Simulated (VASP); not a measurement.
VASP runs on MnSb (NiAs type) share one base input (PBE GGA, plane waves, VASP's PBE PAW potentials (set 64)) and change the settings named in each case.

### KPOINTS
```
Automatic
0
G
  8 8 5
```

**INCAR**
```
SYSTEM = MnSb
PREC = Accurate
ENCUT = 400
EDIFF = 1E-6
NELM = 100
ALGO = Normal
LREAL = .FALSE.
LASPH = .TRUE.
ISMEAR = 1
SIGMA = 0.1
GGA = PE
LMAXMIX = 4
ISPIN = 2
MAGMOM = 3.6 3.6 0.0 0.0
LORBIT = 10
LWAVE = .FALSE.
LCHARG = .FALSE.
ISIF = 2
```

File POSCAR:
```
MnSb
1
    2.0604710000    -3.6100190000     0.0000000000
    2.0604710000     3.6100190000     0.0000000000
    0.0000000000     0.0000000000     5.9004630000
Mn Sb
2 2
Direct
  0.0000000000   0.0000000000   0.5000000000
  0.0000000000   0.0000000000   0.0000000000
  0.3333330000   0.6666670000   0.2500000000
  0.6769530000   0.3436190000   0.7500000000
```

POTCAR, in this order: Mn_pv Sb (PBE.64 set). Program: vasp_std.

```
change     E(σ→0) (eV/atom)  pressure (GPa)  largest force (eV/Å)  moment (μB)    −TS (eV)
---------  ----------------  --------------  --------------------  -----------  ----------
base run            -6.5641           -3.80                 0.229         6.95     -0.0009
IVDW = 13        (withheld)      (withheld)            (withheld)   (withheld)  (withheld)
IVDW = 12           -6.9447           -6.56                 0.227         6.95     -0.0009
GGA = PS            -7.0320           -7.53                 0.214         6.94     -0.0012
```

Q: What belongs in the gaps?

A: 
- IVDW = 13, E(σ→0) (eV/atom): -6.9790
- IVDW = 13, pressure (GPa): -6.63
- IVDW = 13, largest force (eV/Å): 0.227
- IVDW = 13, moment (μB): 6.95
- IVDW = 13, −TS (eV): -0.0009

Energies of different potentials or functionals have different zeros. The moments were started parallel, and other spin orders were not tried in this run. Unless said otherwise, spin-orbit coupling is left out, though it shifts the bands of the heavy elements here.

The compound is MnSb in the NiAs type structure. The cell was not relaxed at this level: it is slightly strained off the hexagonal shape, and one Sb atom is displaced from its ideal site.
